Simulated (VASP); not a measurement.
Calculation: PBE GGA, VASP's PBE PAW potentials (set 64) (plane waves; VASP).

VASP input:

### KPOINTS
```
Regular mesh
0
gamma
  8 8 1
```

### POSCAR
```
Pt(210) slab
1.0
  4.8582241948   0.0000000000   0.0000000000
  3.2388164672   3.6211063951   0.0000000000
  0.0000000000   0.0000000000  25.8226242906
Pt
12
Direct
  0.3459996558   0.3459996558   0.3184984626
  0.6514761196   0.6514761196   0.3427161350
  0.9578298281   0.9578298281   0.3764394877
  0.2486729487   0.2486729487   0.4158088576
  0.5472058465   0.5472058465   0.4476606520
  0.8499724855   0.8499724855   0.4832648803
  0.1500275145   0.1500275145   0.5167351197
  0.4527941535   0.4527941535   0.5523393480
  0.7513270513   0.7513270513   0.5841911424
  0.0421701719   0.0421701719   0.6235605123
  0.3485238804   0.3485238804   0.6572838650
  0.6540003442   0.6540003442   0.6815015374
```

**INCAR**
```
SYSTEM = Pt(210) slab
PREC = Normal
ENCUT = 400
EDIFF = 1E-5
NELM = 100
ALGO = Normal
LREAL = .FALSE.
LASPH = .TRUE.
ISMEAR = 1
SIGMA = 0.1
GGA = PE
LMAXMIX = 6
LWAVE = .TRUE.
LCHARG = .FALSE.
NELMIN = 4
LDIPOL = .TRUE.
IDIPOL = 3
DIPOL = 0.5 0.5 0.5
IBRION = 2
ISIF = 2
NSW = 120
EDIFFG = -0.03
```

POTCAR, in this order: Pt (PBE.64 set). Program: vasp_std.

Unless said otherwise, spin-orbit coupling is left out, though it shifts the bands of the heavy elements here.

**Question.** Predict the energy per atom (σ→0), band gap (on the k-mesh).

**Answer.** 
- energy per atom (σ→0) = -5.751 eV/atom
- band gap (on the k-mesh) = none (metal, semimetal or under 0.01 eV)

### OSZICAR
```
...
   1 F= -.69012970E+02 E0= -.69011496E+02  d E =-.690130E+02
       N       E                     dE             d eps       ncg     rms          rms(c)
DAV:   1    -0.690131703060E+02   -0.21027E-03   -0.83185E-02  3120   0.867E-01    0.456E-02
DAV:   2    -0.690133205571E+02   -0.15025E-03   -0.12388E-03  3264   0.148E-01    0.773E-02
DAV:   3    -0.690132979593E+02    0.22598E-04   -0.48695E-04  3296   0.102E-01    0.694E-02
DAV:   4    -0.690132720125E+02    0.25947E-04   -0.69801E-05  2088   0.401E-02    0.284E-02
DAV:   5    -0.690132694052E+02    0.26072E-05   -0.30902E-05  1832   0.304E-02
   2 F= -.69013269E+02 E0= -.69011774E+02  d E =-.299590E-03
```

The cell is a thin slab with vacuum, built from Pt (fcc): (210) face.
